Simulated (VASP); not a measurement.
OSZICAR of a VASP run on NbN (rock salt):

File OSZICAR:
```
       N       E                     dE             d eps       ncg     rms          rms(c)
DAV:   1     0.189781317699E+03    0.18978E+03   -0.11309E+04  6352   0.162E+03
DAV:   2    -0.113833539841E+02   -0.20116E+03   -0.19448E+03  7105   0.537E+02
DAV:   3    -0.231753021488E+02   -0.11792E+02   -0.11340E+02  8945   0.111E+02
DAV:   4    -0.238807403851E+02   -0.70544E+00   -0.70199E+00  9592   0.271E+01
DAV:   5    -0.239076824700E+02   -0.26942E-01   -0.26923E-01  9450   0.405E+00    0.128E+01
DAV:   6    -0.206168499250E+02    0.32908E+01   -0.15927E+01 10527   0.396E+01    0.456E+00
DAV:   7    -0.204722615737E+02    0.14459E+00   -0.87915E-01  9404   0.108E+01    0.275E+00
DAV:   8    -0.204599359259E+02    0.12326E-01   -0.17547E-01  8665   0.474E+00    0.808E-01
DAV:   9    -0.204563754475E+02    0.35605E-02   -0.33121E-02  9407   0.201E+00    0.426E-01
DAV:  10    -0.204566097378E+02   -0.23429E-03   -0.18208E-03  8291   0.584E-01    0.152E-01
DAV:  11    -0.204565128666E+02    0.96871E-04   -0.60040E-04  8432   0.266E-01    0.331E-02
DAV:  12    -0.204565158046E+02   -0.29380E-05   -0.34415E-05  9455   0.759E-02    0.110E-02
DAV:  13    -0.204565161017E+02   -0.29715E-06   -0.16455E-06  9832   0.201E-02    0.565E-03
DAV:  14    -0.204565163175E+02   -0.21574E-06   -0.11132E-07  4574   0.478E-03    0.883E-04
DAV:  15    -0.204565163707E+02   -0.53270E-07   -0.42900E-08  3902   0.366E-03
   1 F= -.20456516E+02 E0= -.20456765E+02  d E =0.744748E-03
```

Which electronic solver shows in the log?

It is blocked Davidson (ALGO = Normal, or the opening steps of other solvers). The INCAR had ALGO = Normal.

Can the final energy be trusted as converged?

The run converged. It stopped with EDIFF = 1E-7, NELM = 100 (PBE GGA, plane waves, VASP's PBE PAW potentials (set 64)).

The compound is NbN in the rock salt structure, the cubic δ form, which competes with hexagonal ones. This cell was strained or had an atom moved on purpose.
